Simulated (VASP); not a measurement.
A convergence study with VASP on FeAl (space group no. 221 when undisturbed): a few settings are varied, all else stays as given below, so the limit is that of these other settings. One atom is moved off its site, so that forces are finite.

```xyz
2
Lattice="2.9187 0.0000 0.0000 0.0000 2.9187 0.0000 0.0000 0.0000 2.9187" Properties=species:S:1:pos:R:3 pbc="T T T"
Al     1.4594     1.4594     1.5094
Fe     0.0000     0.0000     0.0000
```

The numbers are results of LDA (Ceperley-Alder, Perdew-Zunger), VASP's LDA PAW potentials (set 64) (plane waves; VASP), not measurements. The last row used: 300 eV cut-off, 11×11×11 Γ-centred mesh, Fermi-Dirac smearing of 0.10 eV, potentials Al Fe.

```tsv
setting	pressure (GPa)	irreducible k-points
NBANDS = 6	-17.57	126
NBANDS = 7	-17.47	126
NBANDS = 8	-17.48	126
NBANDS = 9	-17.55	126
NBANDS = 10	-17.54	126
NBANDS = 12	-17.54	126
NBANDS = 16	-17.54	126
NBANDS = 22	-17.55	126
NBANDS = 38	-17.55	126
```

The pressure changes irregularly with the fewest bands and settles from 9 bands on.

VASP warned of too few bands at NBANDS = 6.

Left out are rungs that failed or repeat a setting and relaxations that didn't move; long series are thinned to 24 rows.

The structure is a typed FeAl crystal (space group no. 221). The cell was not relaxed at this level, it is distorted from the ideal structure. The run is not spin-polarised, so no magnetic state was tried. The electron count is odd and the run is not spin-polarised, which forces a metal.
